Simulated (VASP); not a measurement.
# The low-index faces of Zr

Aim: compare the low-index faces of Zr at one level of theory.

Calculated with VASP 6.6.1; PBE; plane waves and PAW (Zr_sv).

### 1. The structure

Symmetry: P6_3/mmc, No. 194, hexagonal system. Conventional cell: a = 3.230 Å, b = 3.230 Å, c = 5.145 Å, α = 90.00°, β = 90.00°, γ = 120.00°. Nearest to Zr lie 12 Zr at 3.18 to 3.23 Å.

### 2. The bulk reference, job relaxation, k-mesh 14×14×8

The bulk crystal is relaxed first, so that the slabs are cut at this functional's lattice.

Contents of INCAR:

```
SYSTEM = Zr
PREC = Accurate
ENCUT = 420
EDIFF = 1E-06
NELM = 120
ISMEAR = 1
SIGMA = 0.15
LREAL = .FALSE.
ALGO = Normal
GGA = PE
NBANDS = 18
LASPH = .TRUE.
LORBIT = 11
LWAVE = .FALSE.
LCHARG = .FALSE.
KPAR = 4
IBRION = 2
NSW = 30
ISIF = 3
EDIFFG = -0.01
POTIM = 0.4
```

Contents of POSCAR:

```
Zr
1.0
    3.2300000000      0.0000000000      0.0000000000
   -1.6150000000      2.7972620542      0.0000000000
    0.0000000000      0.0000000000      5.1453900000
Zr
2
Direct
    0.0000000000      0.0000000000      0.0000000000
    0.3333333333      0.6666666667      0.5000000000
```

Contents of KPOINTS:

```
Automatic mesh
0
Gamma
14 14 8
0 0 0
```

Potentials, in the order of the species: Zr_sv (PBE family, release 64).

Launch:

```bash
$ mpirun -np 4 vasp_std
```

Planned after this: the bulk reference, job self-consistent run, k-mesh 17×17×9; relaxing the slab, 8 atoms, face Zr(0001); vacuum level and density of states, 8 atoms, face Zr(0001); relaxing the slab, 12 atoms, face Zr(10-10); vacuum level and density of states, 12 atoms, face Zr(10-10); the faces side by side.

Before running: what should come out for the Zr(0001) and Zr(10-10)?

The cheapest face is Zr(0001) at 1.59 J/m², against 1.66 for Zr(10-10). The work functions are 4.18 eV for Zr(0001) and 3.79 eV for Zr(10-10). The densest face has the highest work function, as the smoothing of the electron density over an open face lowers the surface dipole. The densest face is also the cheapest, since it cuts the fewest bonds an area. The top spacing changes by -6.3 % on Zr(0001) and -7.0 % on Zr(10-10). Of the two ends of the prism face, the one with the short outer spacing was run. One thickness was run for each face, and bulk and slab meshes don't match, which leaves some hundredths of a J/m².

```
Zr(0001)  : 1.59 J/m², 4.18 eV
Zr(10-10) : 1.66 J/m², 3.79 eV
```

The cells are 1 × 1 and can't reconstruct.

Measured cost of this study's runs, whether or not they are used above (VASP, PBE, Zr), all on 4 MPI ranks of Intel Xeon Platinum 8259CL at 2.50GHz (Skylake/Cascade Lake), shared host:

| run | atoms | k-mesh | cutoff | wall time |
| --- | --- | --- | --- | --- |
| cell relaxation | 2 | 14×14×8 | 420 eV | 35 s |
| SCF | 2 | 17×17×9 | 320 eV | 13 s |
| relaxation of atoms | 8 | 12×12×1 | 320 eV | 4.5 min |
| SCF | 8 | 12×12×1 | 320 eV | 72 s |
| relaxation of atoms | 12 | 9×6×1 | 320 eV | 11 min |
| SCF | 12 | 9×6×1 | 320 eV | 3.5 min |

[Lines on the potential files, build, host, timing and source positions are cut from VASP's logs without a mark.]

[Logs are printed without paths, hosts, clocks, repeated set-up lines and the standing remarks that a program may print on its own settings, such as how far it seeks lower states.]

[Hosts, paths, dates, database ids (printed as entryN), source tags and the programs' standing remarks are cut or masked in the printed files.]

[Runs that stopped without an error message from VASP are left out.]

[In band tables of VASP the shares of atoms and orbitals are scaled to a sum of 1 inside the atoms' spheres.]
